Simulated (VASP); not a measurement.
Level of theory: PBEsol GGA with spin-orbit coupling, VASP's PBE PAW potentials (set 64) (plane waves; VASP 6.6.1).

Input for VASP

KPOINTS:
```
Automatic mesh
0
Gamma
6 6 4
0 0 0
```

**POSCAR**
```
TeSe2
1.0
  3.5981782518  -2.0296253215   0.0017461013
  3.5981782518   2.0296253215   0.0017461013
 -0.1217644708   0.0000000000   5.4062070729
Te Se
1 2
Cartesian
  3.5372960164  -0.8908759152   2.7048496378
  2.5923300936   1.4602506186   4.5286780222
  4.4822619392   1.4602506186   0.8810212533
```

File KPOINTS_OPT:
```
k-points along high-symmetry lines
5
Line-mode
Reciprocal
  0.000000   0.000000   0.000000 ! GAMMA
 -0.323084   0.323084   0.000000 ! C

 -0.676916  -0.323084   0.000000 ! C_2
 -0.500000  -0.500000   0.000000 ! Y_2

 -0.500000  -0.500000   0.000000 ! Y_2
  0.000000   0.000000   0.000000 ! GAMMA

  0.000000   0.000000   0.000000 ! GAMMA
 -0.500000  -0.500000   0.500000 ! M_2

 -0.500000  -0.500000   0.500000 ! M_2
 -0.680015  -0.319985   0.500000 ! D

 -0.319985   0.319985   0.500000 ! D_2
  0.000000   0.000000   0.500000 ! A

  0.000000   0.000000   0.500000 ! A
  0.000000   0.000000   0.000000 ! GAMMA

 -0.500000   0.000000   0.500000 ! L_2
  0.000000   0.000000   0.000000 ! GAMMA

  0.000000   0.000000   0.000000 ! GAMMA
 -0.500000   0.000000   0.000000 ! V_2
```

### INCAR
```
SYSTEM = TeSe2
PREC = Accurate
ENCUT = 400
EDIFF = 1E-6
NELM = 100
ALGO = Normal
LREAL = .FALSE.
LASPH = .TRUE.
ISMEAR = 0
SIGMA = 0.05
GGA = PS
LMAXMIX = 4
LWAVE = .FALSE.
LCHARG = .FALSE.
LSORBIT = .TRUE.
MAGMOM = 0 0 0 0 0 0 0 0 0
GGA_COMPAT = .FALSE.
```

POTCAR, in this order: Te Se (PBE.64 set). Program: vasp_ncl.

Question: What will the output report for the number of irreducible k-points (NKPTS), number of bands (NBANDS), largest plane-wave count, number of space-group operations, FFT grid (NGX, NGY, NGZ)?

Answer: 
The number of irreducible k-points (NKPTS) is 78. The number of bands (NBANDS) comes out as 26, the largest plane-wave count comes out as 2900 and the number of space-group operations comes out as 2. The FFT grid (NGX, NGY, NGZ) is 28 × 28 × 36.

The structure comes from a computed database's TeSe2 entry (C2); how it stands against other phases isn't given here. It was relaxed first, which changed the volume by -15 %.
